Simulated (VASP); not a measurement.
# VASP 6.6.1, LDA relaxation of cell and atoms, KH (zincblende)

INCAR

```
NELM = 120
LASPH = .TRUE.
GGA = CA
IBRION = 2
SIGMA = 0.02
NBANDS = 12
LREAL = .FALSE.
ENCUT = 600
LCHARG = .FALSE.
ISIF = 3
NSW = 40
EDIFFG = -5E-3
LWAVE = .FALSE.
EDIFF = 1E-7
PREC = Accurate
ISMEAR = -1
```

KPOINTS

```
KPOINTS created by Atomic Simulation Environment
0
Gamma
6 6 6
0 0 0
```

POSCAR

```
K  H
 1.0000000000000000
     0.0000000000000000    3.1042287845254091    3.1042287845254091
     3.1042287845254091    0.0000000000000000    3.1042287845254091
     3.1042287845254091    3.1042287845254091    0.0000000000000000
 K   H
   1   1
Cartesian
  0.0000000000000000 -0.0000000000000000 -0.0000000000000000
  1.5521143922627045  1.5521143922627045  1.5521143922627045
```

VASP ran with the recommended LDA PAW datasets (10 valence electrons in the cell).

Command

```
mpirun -np 1 vasp_std
```

From OUTCAR

```
k-points           NKPTS =     16   k-points in BZ     NKDIM =     16   number of bands    NBANDS=     12

   NELECT =      10.0000    total number of electrons

   dimension x,y,z NGX =    36 NGY =   36 NGZ =   36
   dimension x,y,z NGXF=    72 NGYF=   72 NGZF=   72

  energy-cutoff  :      600.00
  volume of cell :       53.92
      direct lattice vectors                 reciprocal lattice vectors
     0.000000000  2.998443170  2.998443170    -0.166753202  0.166753202  0.166753202
     2.998443170  0.000000000  2.998443170     0.166753202 -0.166753202  0.166753202
     2.998443170  2.998443170  0.000000000     0.166753202  0.166753202 -0.166753202

 k-points in reciprocal lattice and weights: KPOINTS created by Atomic Simulation Env
   0.00000000  0.00000000  0.00000000       0.005
   0.16666667  0.00000000  0.00000000       0.037
   0.33333333  0.00000000  0.00000000       0.037
   0.50000000  0.00000000  0.00000000       0.019
   0.16666667  0.16666667  0.00000000       0.028
   0.33333333  0.16666667  0.00000000       0.111
   0.50000000  0.16666667  0.00000000       0.111
  -0.33333333  0.16666667  0.00000000       0.111
   ...

 E-fermi :  -1.4967

 k-point     1 :       0.0000    0.0000    0.0000
  band No.  band energies     occupation
      1     -30.7664      2.00000
      2     -14.4182      2.00000
      3     -14.4182      2.00000
      4     -14.4182      2.00000
      5      -3.8359      2.00000
      6       3.7988      0.00000
      7       4.8474      0.00000
      8       4.8474      0.00000
      9       4.8474      0.00000
     10       6.6381      0.00000
     11       6.6381      0.00000
     12      10.9413      0.00000

 k-point     2 :       0.1667    0.0000    0.0000
  band No.  band energies     occupation
      1     -30.7618      2.00000
      2     -14.4777      2.00000
      3     -14.4252      2.00000
      4     -14.4252      2.00000
      5      -3.5256      2.00000
      6       2.6591      0.00000
      7       4.9926      0.00000
      8       4.9926      0.00000
      9       6.0896      0.00000
     10       6.4030      0.00000
     11       6.4030      0.00000
     12       9.6349      0.00000

 k-point     3 :       0.3333    0.0000    0.0000
  band No.  band energies     occupation
      1     -30.7525      2.00000
      2     -14.5926      2.00000
      3     -14.4392      2.00000
      4     -14.4392      2.00000
      5      -2.8386      2.00000
      6       1.6904      0.00000
      7       4.8987      0.00000
      8       4.8987      0.00000
      9       6.4357      0.00000
     10       6.8279      0.00000
     11       6.8279      0.00000
     12       8.6877      0.00000

 k-point     4 :       0.5000    0.0000    0.0000
  band No.  band energies     occupation
      1     -30.7478      2.00000
      2     -14.6481      2.00000
      3     -14.4461      2.00000
      4     -14.4461      2.00000
      5      -2.4504      2.00000
      6       1.3710      0.00000
      7       4.7340      0.00000
      8       4.7340      0.00000
      9       6.1716      0.00000
     10       7.6120      0.00000
     11       7.6120      0.00000
     12       7.9567      0.00000

 k-point     5 :       0.1667    0.1667    0.0000
  band No.  band energies     occupation
      1     -30.7602      2.00000
      2     -14.4778      2.00000
      3     -14.4371      2.00000
      4     -14.4371      2.00000
      5      -3.4224      2.00000
      6       2.4855      0.00000
      7       5.0393      0.00000
      8       5.0393      0.00000
      9       5.4599      0.00000
     10       6.6912      0.00000
     11       6.8633      0.00000
     12      10.5164      0.00000

 k-point     6 :       0.3333    0.1667    0.0000
  band No.  band energies     occupation
      1     -30.7525      2.00000
      2     -14.5613      2.00000
      3     -14.4556      2.00000
      4     -14.4535      2.00000
      5      -2.8580      2.00000
      6       1.8174      0.00000
      7       4.3132      0.00000
      8       5.1504      0.00000
      9       5.8411      0.00000
     10       7.1923      0.00000
     11       7.6806      0.00000
     12       8.9396      0.00000

 k-point     7 :       0.5000    0.1667    0.0000
  band No.  band energies     occupation
      1     -30.7463      2.00000
      2     -14.6248      2.00000
      3     -14.4804      2.00000
      4     -14.4581      2.00000
      5      -2.3553      2.00000
      6       1.5761      0.00000
      7       3.6782      0.00000
      8       5.0158      0.00000
      9       6.5768      0.00000
     10       7.5918      0.00000
     11       7.6474      0.00000
     12       8.1596      0.00000

 k-point     8 :      -0.3333    0.1667    0.0000
  band No.  band energies     occupation
      1     -30.7479      2.00000
      2     -14.6069      2.00000
      3     -14.4875      2.00000
      4     -14.4462      2.00000
      5      -2.4824      2.00000
      6       1.6647      0.00000
      7       3.7103      0.00000
      8       5.1005      0.00000
      9       6.6002      0.00000
     10       7.2216      0.00000
     11       7.7740      0.00000
     12       8.1713      0.00000

 k-point     9 :      -0.1667    0.1667    0.0000
  band No.  band energies     occupation
      1     -30.7556      2.00000
      2     -14.5338      2.00000
      3     -14.4603      2.00000
      4     -14.4298      2.00000
      5      -3.0857      2.00000
      6       2.0504      0.00000
      7       4.4199      0.00000
      8       5.3987      0.00000
      9       5.7449      0.00000
     10       6.8156      0.00000
     11       7.3612      0.00000
     12       9.2660      0.00000

 k-point    10 :       0.3333    0.3333    0.0000
  band No.  band energies     occupation
      1     -30.7479      2.00000
      2     -14.5884      2.00000
      3     -14.4748      2.00000
      4     -14.4748      2.00000
      5      -2.5149      2.00000
      6       1.5640      0.00000
      7       3.7329      0.00000
      8       5.7029      0.00000
      9       5.7029      0.00000
     10       7.3826      0.00000
     11       8.5859      0.00000
     12       9.2721      0.00000

 k-point    11 :       0.5000    0.3333    0.0000
  band No.  band energies     occupation
      1     -30.7433      2.00000
      2     -14.6154      2.00000
      3     -14.5093      2.00000
      4     -14.4818      2.00000
      5      -2.1434      2.00000
      6       1.6197      0.00000
      7       3.0746      0.00000
      8       5.7848      0.00000
      9       5.8948      0.00000
     10       7.7391      0.00000
     11       7.8413      0.00000
     12       8.6765      0.00000

 k-point    12 :      -0.3333    0.3333    0.0000
  band No.  band energies     occupation
      1     -30.7433      2.00000
      2     -14.5838      2.00000
      3     -14.5572      2.00000
      4     -14.4676      2.00000
      5      -2.1375      2.00000
      6       2.0860      0.00000
      7       2.6149      0.00000
      8       5.4698      0.00000
      9       5.9324      0.00000
     10       6.9967      0.00000
     11       8.6306      0.00000
     12       8.6590      0.00000

 k-point    13 :       0.5000    0.5000    0.0000
  band No.  band energies     occupation
      1     -30.7418      2.00000
      2     -14.6398      2.00000
      3     -14.4936      2.00000
      4     -14.4936      2.00000
      5      -2.0213      2.00000
      6       1.4286      0.00000
      7       2.9541      0.00000
      8       6.5231      0.00000
      9       6.5231      0.00000
     10       7.6909      0.00000
     11       7.8339      0.00000
     12       7.8930      0.00000

 k-point    14 :       0.5000    0.3333    0.1667
  band No.  band energies     occupation
      1     -30.7464      2.00000
      2     -14.5918      2.00000
      3     -14.5062      2.00000
      4     -14.4647      2.00000
      5      -2.3807      2.00000
      6       1.7211      0.00000
      7       3.4014      0.00000
      8       5.1785      0.00000
      9       6.2032      0.00000
     10       7.5491      0.00000
     11       7.8539      0.00000
     12       8.9031      0.00000

 k-point    15 :      -0.3333    0.3333    0.1667
  band No.  band energies     occupation
      1     -30.7433      2.00000
      2     -14.5977      2.00000
      3     -14.5346      2.00000
      4     -14.4764      2.00000
      5      -2.1369      2.00000
      6       1.9436      0.00000
      7       2.9115      0.00000
      8       4.7880      0.00000
      9       6.5295      0.00000
     10       7.5111      0.00000
     11       7.7747      0.00000
     12       8.8445      0.00000

 ...

  Total        0.0024843      0.0024843      0.0024843      0.0000000     -0.0000000      0.0000000
  in kB        0.0738236      0.0738236      0.0738236      0.0000000     -0.0000000      0.0000000
  external PRESSURE =       0.0738236 kB  Pullay stress =       0.0000000 kB

 POSITION                                       TOTAL-FORCE (eV/Angst)
 -----------------------------------------------------------------------------------
      0.00000      0.00000      0.00000         0.000000     -0.000000     -0.000000
      1.49922      1.49922      1.49922        -0.000000      0.000000      0.000000
 -----------------------------------------------------------------------------------
    total drift:                               -0.000000     -0.000000     -0.000000

  FREE ENERGIE OF THE ION-ELECTRON SYSTEM (eV)
  ---------------------------------------------------
  free  energy   TOTEN  =        -4.9387676115 eV

  energy  without entropy=       -4.9387676115  energy(sigma->0) =       -4.93876761
```

CONTCAR

```
K  H
   1.00000000000000
     0.0000000000000000    2.9984431699599154    2.9984431699599154
     2.9984431699599154    0.0000000000000000    2.9984431699599154
     2.9984431699599154    2.9984431699599154    0.0000000000000000
  K               H
     1     1
Direct
     0.0000000000000000    0.0000000000000000    0.0000000000000000
     0.2500000000000000    0.2500000000000000    0.2500000000000000

  0.00000000E+00  0.00000000E+00  0.00000000E+00
  0.00000000E+00  0.00000000E+00  0.00000000E+00
```

```
relaxed cell vector lengths : 4.240, 4.240, 4.240 Å
relaxed cell volume         : 53.92 Å³
```

The run was restarted once from its relaxed cell; OSZICAR and OUTCAR are the second run's.

The run (the restart alone) took about 5.5 s on one core of a shared host (Intel Xeon 6975P-C) and held 0.17 GiB at most.
